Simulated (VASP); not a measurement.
# LiIn (Fd-3m) in VASP: notebook

Aim: see how the results for LiIn move with the level of theory and the settings. Levels: r2SCAN, r2SCAN+D4. Tasks: single point.

Everything below comes from runs of VASP 6.6.1. Logs are shortened: lines on timing, memory, paths and dates and some standing lists are left out, and cuts for length are marked.

### Step 1. The cell of the first run

Symmetry: Fd-3m, No. 227, cubic system. The conventional cell has a = 6.658 Å, b = 6.658 Å, c = 6.658 Å, α = 90.00°, β = 90.00°, γ = 90.00°. Li (site symmetry -43m) has 4 Li at 2.88 Å and 10 In at 2.88 to 3.33 Å within 3.8 Å. In (site symmetry -43m) has 10 Li at 2.88 to 3.33 Å and 4 In at 2.88 Å within 3.8 Å.

### Step 2. Single point, r2SCAN

POSCAR

```
LiIn
1.0
    0.0000000000      3.3289010000      3.3289010000
    3.3289010000      0.0000000000      3.3289010000
    3.3289010000      3.3289010000      0.0000000000
Li In
2 2
Direct
    0.5000000000      0.5000000000      0.5000000000
    0.7500000000      0.7500000000      0.7500000000
    0.0000000000      0.0000000000      0.0000000000
    0.2500000000      0.2500000000      0.2500000000
```

INCAR.step1

```
SYSTEM = LiIn
PREC = Accurate
ENCUT = 520
ISMEAR = -1
SIGMA = 0.0859
LREAL = .False.
LASPH = .True.
NELM = 100
NBANDS = 24
GGA = PE
ALGO = Normal
EDIFF = 1E-4
LWAVE = .True.
LCHARG = .False.
```

INCAR.step2

```
SYSTEM = LiIn
PREC = Accurate
ENCUT = 520
EDIFF = 1E-7
ISMEAR = -1
SIGMA = 0.0859
LREAL = .False.
LASPH = .True.
NELM = 100
ALGO = Normal
ISIF = 2
LWAVE = .False.
LCHARG = .True.
METAGGA = R2SCAN
LMIXTAU = .True.
LELF = .True.
LVHAR = .True.
NBANDS = 24
ISTART = 1
```

KPOINTS

```
regular mesh
0
Gamma
  5 5 5
  0 0 0
```

Potentials or basis: VASP PAW PBE potentials, release 64 (Li_sv, In_d).

Run with:

```bash
> cat potpaw_PBE.64/Li_sv/POTCAR potpaw_PBE.64/In_d/POTCAR > POTCAR
> cp INCAR.step1 INCAR
> mpirun -np 1 vasp_std > vasp.out
> cp INCAR.step2 INCAR
> mpirun -np 1 vasp_std > vasp.out
```

OUTCAR:

```text
SYSTEM = LiIn
   PREC = Accurate
   ENCUT = 520
   EDIFF = 1E-7
   ISMEAR = -1
   LREAL = .False.
   LASPH = .True.
   NELM = 100
   ISIF = 2
   METAGGA = R2SCAN
   ISTART = 1

 ion  position               nearest neighbor table
   1  0.500  0.500  0.500-   4 2.88   4 2.88   4 2.88   4 2.88
   2  0.750  0.750  0.750-   3 2.88   3 2.88   3 2.88   3 2.88
   3  0.000  0.000  0.000-   2 2.88   2 2.88   2 2.88   2 2.88   4 2.88   4 2.88   4 2.88   4 2.88

   4  0.250  0.250  0.250-   3 2.88   3 2.88   3 2.88   1 2.88   3 2.88   1 2.88   1 2.88   1 2.88

  LATTYP: Found a face centered cubic cell.
 ALAT       =     6.6578020000

  Lattice vectors:

 A1 = (   0.0000000000,   3.3289010000,   3.3289010000)
 A2 = (   3.3289010000,   0.0000000000,   3.3289010000)
 A3 = (   3.3289010000,   3.3289010000,   0.0000000000)

Analysis of symmetry for initial positions (statically):
=====================================================================
 Subroutine PRICEL returns:
 Original cell was already a primitive cell.

 Routine SETGRP: Setting up the symmetry group for a
 face centered cubic supercell.

 Subroutine GETGRP returns: Found 48 space group operations
 (whereof 24 operations were pure point group operations)
 out of a pool of 48 trial point group operations.

The static configuration has the point symmetry T_d .
 The point group associated with its full space group is O_h .

Analysis of symmetry for dynamics (positions and initial velocities):
=====================================================================
 Subroutine PRICEL returns:
 Original cell was already a primitive cell.

 Routine SETGRP: Setting up the symmetry group for a
 face centered cubic supercell.

 Subroutine GETGRP returns: Found 48 space group operations
 (whereof 24 operations were pure point group operations)
 out of a pool of 48 trial point group operations.

The dynamic configuration has the point symmetry T_d .
 The point group associated with its full space group is O_h .

 Subroutine INISYM returns: Found 48 space group operations
 (whereof 24 operations are pure point group operations),
 and found     1 'primitive' translations

----------------------------------------------------------------------------------------

                                     Primitive cell

  volume of cell :      73.7790

  direct lattice vectors                    reciprocal lattice vectors
     0.000000000  3.328901000  3.328901000    -0.150199721  0.150199721  0.150199721
     3.328901000  0.000000000  3.328901000     0.150199721 -0.150199721  0.150199721
     3.328901000  3.328901000  0.000000000     0.150199721  0.150199721 -0.150199721

  length of vectors
     4.707776942  4.707776942  4.707776942     0.260153547  0.260153547  0.260153547

  position of ions in fractional coordinates (direct lattice)
     0.500000000  0.500000000  0.500000000
     0.750000000  0.750000000  0.750000000
     0.000000000  0.000000000  0.000000000
     0.250000000  0.250000000  0.250000000

  ion indices of the primitive-cell ions
   primitive index   ion index
                 1           1
                 2           2
                 3           3
                 4           4

----------------------------------------------------------------------------------------

 KPOINTS: regular mesh

Automatic generation of k-mesh.
 Grid dimensions read from file:
 generate k-points for:    5    5    5

 Generating k-lattice:

  Cartesian coordinates                     Fractional coordinates (reciprocal lattice)
    -0.030039944  0.030039944  0.030039944     0.200000000  0.000000000  0.000000000
     0.030039944 -0.030039944  0.030039944     0.000000000  0.200000000  0.000000000
     0.030039944  0.030039944 -0.030039944     0.000000000  0.000000000  0.200000000

  Length of vectors
     0.052030709  0.052030709  0.052030709

  Shift w.r.t. Gamma in fractional coordinates (k-lattice)
     0.000000000  0.000000000  0.000000000

 Subroutine IBZKPT returns following result:
 ===========================================

 Found     10 irreducible k-points:

 Following reciprocal coordinates:
            Coordinates               Weight
  0.000000  0.000000  0.000000      1.000000
  0.200000  0.000000  0.000000      8.000000
  0.400000  0.000000  0.000000      8.000000
  0.200000  0.200000  0.000000      6.000000
  0.400000  0.200000  0.000000     24.000000
 -0.400000  0.200000  0.000000     24.000000
 -0.200000  0.200000  0.000000     12.000000
  0.400000  0.400000  0.000000      6.000000
 -0.400000  0.400000  0.000000     12.000000
 -0.400000  0.400000  0.200000     24.000000
   k-points           NKPTS =     10   k-points in BZ     NKDIM =     10   number of bands    NBANDS=     24
   number of dos      NEDOS =    301   number of ions     NIONS =      4
   total plane-waves  NPLWV =  46656
   dimension x,y,z NGX =    36 NGY =   36 NGZ =   36
   dimension x,y,z NGXF=    72 NGYF=   72 NGZF=   72
   ions per type =               2   2
   NGX,Y,Z   is equivalent  to a cutoff of  12.71, 12.71, 12.71 a.u.
   NGXF,Y,Z  is equivalent  to a cutoff of  25.43, 25.43, 25.43 a.u.
 SYSTEM =  LiIn
   PREC   = accura    normal or accurate (medium, high low for compatibility)
   ISTART =      1    job   : 0-new  1-cont  2-samecut
   ICHARG =      0    charge: 1-file 2-atom 10-const
   ISPIN  =      1    spin polarized calculation?
   LNONCOLLINEAR =      F non collinear calculations
   LSORBIT =      F    spin-orbit coupling
   LASPH  =      T    aspherical Exc in radial PAW
   ENCUT  =  520.0 eV  38.22 Ry    6.18 a.u.   8.75  8.75  8.75*2*pi/ulx,y,z
   NELM   =    100;   NELMIN=  2; NELMDL=  0     # of ELM steps
   EDIFF  = 0.1E-06   stopping-criterion for ELM
   LREAL  =      F    real-space projection
   EDIFFG = 0.1E-05   stopping-criterion for IOM
   NSW    =      0    number of steps for IOM
   IBRION =     -1    ionic relax: 0-MD 1-quasi-New 2-CG
   NFREE  =      0    steps in history (QN), initial steepest desc. (CG)
   ISIF   =      2    stress and relaxation
   ISYM   =      2    0-nonsym 1-usesym 2-fastsym
   POTIM  = 0.5000    time-step for ionic-motion
   TEBEG  =    0.0;   TEEND  =   0.0 temperature during run
   PSTRESS=    0.0 pullay stress
   NELECT =      32.0000    total number of electrons
   NUPDOWN=      -1.0000    fix difference up-down
   EMIN   =  10.00;   EMAX   =-10.00  energy-range for DOS
   EFERMI =   0.00;   METHOD = LEGACY
   ISMEAR =    -1;   SIGMA  =   0.09  broadening in eV -4-tet -1-fermi 0-gaus
   EFERMI_NEDOS =   21; number of points for ismear=-14 and -15
   IALGO  =     38    algorithm
   IMIX   =      4    mixing-type and parameters
     AMIX     =   0.40;   BMIX     =  1.00
     AMIX_MAG =   1.60;   BMIX_MAG =  1.00
  volume/ion in A,a.u.               =      18.44       124.47
  Fermi-wavevector in a.u.,A,eV,Ry     =   1.239217  2.341780 20.893898  1.535658
  Thomas-Fermi vector in A             =   2.373709
   LORBIT       =      0    0 simple, 1 ext, 2 COOP (PROOUT), +10 PAW based schemes
   METAGGA = R2SCAN    functional components
   LHFCALC =     F    Hartree Fock is set to
   AEXX    =    0.0000 exact exchange contribution
   IVDW    =     0    specifies the selected vdW correction
   LEPSILON=     F    determine dielectric tensor
   LRPA    =     F    only Hartree local field effects (RPA)
 non-spin polarized calculation
  energy-cutoff  :      520.00
  volume of cell :       73.78
 maximum number of plane-waves:      1996
   NGX = 17   NGY = 17   NGZ = 17

 number of electron      32.0000036 magnetization

 Free energy of the ion-electron system (eV)
  ---------------------------------------------------
  ext. energy  EPLUGINS =         0.00000000
  ---------------------------------------------------
  free energy    TOTEN  =       -51.27136878 eV

  energy without entropy =      -51.25829342  energy(sigma->0) =      -51.26483110

 E-fermi :   7.2182     XC(G=0): -10.4737

 val. band max:        6.7148524252   @ k =   0.2000   0.0000   0.0000
 cond. band min:       7.3085662612   @ k =   0.4000   0.4000   0.0000
 fundamental gap:      0.5937138360
 Fermi energy:         7.2181681657

 k-point     1 :       0.0000    0.0000    0.0000
  band No.  band energies     occupation
      1     -42.3603      2.00000
      2     -42.3381      2.00000
      3      -8.8721      2.00000
      4      -8.8720      2.00000
      5      -8.8720      2.00000
      6      -8.8172      2.00000
[... 16 lines left out ...]
     23      11.0290      0.00000
     24      12.1681      0.00000

 k-point     2 :       0.2000    0.0000    0.0000
  band No.  band energies     occupation
      1     -42.3586      2.00000
      2     -42.3396      2.00000
      3      -8.9086      2.00000
      4      -8.9086      2.00000
      5      -8.8623      2.00000
      6      -8.7625      2.00000
[... 16 lines left out ...]
     23      11.7977      0.00000
     24      13.7307      0.00000

 k-point     3 :       0.4000    0.0000    0.0000
  band No.  band energies     occupation
      1     -42.3554      2.00000
      2     -42.3428      2.00000
      3      -8.9207      2.00000
      4      -8.9207      2.00000
      5      -8.8493      2.00000
      6      -8.7347      2.00000
[... 16 lines left out ...]
     23      14.3569      0.00000
     24      16.6615      0.00000

 k-point     4 :       0.2000    0.2000    0.0000
  band No.  band energies     occupation
      1     -42.3581      2.00000
      2     -42.3402      2.00000
      3      -8.9145      2.00000
      4      -8.8957      2.00000
      5      -8.8957      2.00000
      6      -8.7643      2.00000
[... 16 lines left out ...]
     23      12.2855      0.00000
     24      13.4973      0.00000

 k-point     5 :       0.4000    0.2000    0.0000
  band No.  band energies     occupation
      1     -42.3550      2.00000
      2     -42.3432      2.00000
      3      -8.9546      2.00000
      4      -8.9184      2.00000
      5      -8.8494      2.00000
      6      -8.7082      2.00000
[... 16 lines left out ...]
     23      14.6285      0.00000
     24      16.5073      0.00000

 k-point     6 :      -0.4000    0.2000    0.0000
  band No.  band energies     occupation
      1     -42.3533      2.00000
      2     -42.3449      2.00000
      3      -8.9673      2.00000
      4      -8.9401      2.00000
      5      -8.7980      2.00000
      6      -8.6858      2.00000
[... 16 lines left out ...]
     23      14.1654      0.00000
     24      17.5222      0.00000

 k-point     7 :      -0.2000    0.2000    0.0000
  band No.  band energies     occupation
      1     -42.3563      2.00000
      2     -42.3419      2.00000
      3      -8.9441      2.00000
      4      -8.9312      2.00000
      5      -8.8222      2.00000
      6      -8.7487      2.00000
[... 16 lines left out ...]
     23      14.8159      0.00000
     24      15.6524      0.00000

 k-point     8 :       0.4000    0.4000    0.0000
  band No.  band energies     occupation
      1     -42.3525      2.00000
      2     -42.3457      2.00000
      3      -8.9295      2.00000
      4      -8.9295      2.00000
      5      -8.8680      2.00000
      6      -8.7178      2.00000
[... 16 lines left out ...]
     23      16.1891      0.00000
     24      16.1922      0.00000

 k-point     9 :      -0.4000    0.4000    0.0000
  band No.  band energies     occupation
      1     -42.3501      2.00000
      2     -42.3481      2.00000
      3      -8.9746      2.00000
      4      -8.9397      2.00000
      5      -8.7963      2.00000
      6      -8.6982      2.00000
[... 16 lines left out ...]
     23      15.5764      0.00000
     24      17.3575      0.00000

 k-point    10 :      -0.4000    0.4000    0.2000
  band No.  band energies     occupation
      1     -42.3518      2.00000
      2     -42.3464      2.00000
      3      -8.9702      2.00000
      4      -8.9629      2.00000
      5      -8.7662      2.00000
      6      -8.6447      2.00000
[... 16 lines left out ...]
     23      14.7266      0.00000
     24      16.9201      0.00000

------------------------ aborting loop because EDIFF is reached ----------------------------------------

  FORCE on cell =-STRESS in cart. coord.  units (eV):
  Direction    XX          YY          ZZ          XY          YZ          ZX
  --------------------------------------------------------------------------------------
  -------------------------------------------------------------------------------------
  Total        1.3717393      1.3717393      1.3717393      0.0000000      0.0000000     -0.0000000
  in kB       29.7885621     29.7885621     29.7885621      0.0000000      0.0000000     -0.0000000
  external PRESSURE =      29.7885621 kB  Pullay stress =       0.0000000 kB

 VOLUME and BASIS-vectors are now :
 -----------------------------------------------------------------------------
  energy-cutoff  :      520.00
  volume of cell :       73.78
      direct lattice vectors                 reciprocal lattice vectors
     0.000000000  3.328901000  3.328901000    -0.150199721  0.150199721  0.150199721
     3.328901000  0.000000000  3.328901000     0.150199721 -0.150199721  0.150199721
     3.328901000  3.328901000  0.000000000     0.150199721  0.150199721 -0.150199721

 POSITION                                       TOTAL-FORCE (eV/Angst)
 -----------------------------------------------------------------------------------
      3.32890      3.32890      3.32890        -0.000000     -0.000000     -0.000000
      4.99335      4.99335      4.99335         0.000000      0.000000      0.000000
      0.00000      0.00000      0.00000         0.000000      0.000000      0.000000
      1.66445      1.66445      1.66445        -0.000000     -0.000000     -0.000000
 -----------------------------------------------------------------------------------
    total drift:                                0.000000      0.000000      0.000000

  FREE ENERGIE OF THE ION-ELECTRON SYSTEM (eV)
  ---------------------------------------------------
  free  energy   TOTEN  =       -51.2713687776 eV

  energy  without entropy=      -51.2582934198  energy(sigma->0) =      -51.26483110
```

Wall time 2 min (1 thread of Intel Xeon Platinum 8259CL at 2.50GHz (Skylake/Cascade Lake), shared host); peak memory 0.22 GiB.

Results:

| Quantity | Value |
| --- | --- |
| Free energy | -51.2714 eV |
| Band gap on the k mesh | zero (bands 16 and 17 overlap by 0.47 eV) |

Caveat: the cutoff is under 1.25 times the usual one of these potentials, so pressure, stress and relaxed cells hold a basis-set (Pulay) error; the PAW data sets were made with another functional, which shifts forces and pressure a little; spin-orbit coupling is left out, which moves the levels of the heavy elements.

(Part 1 of 3 ends here.)
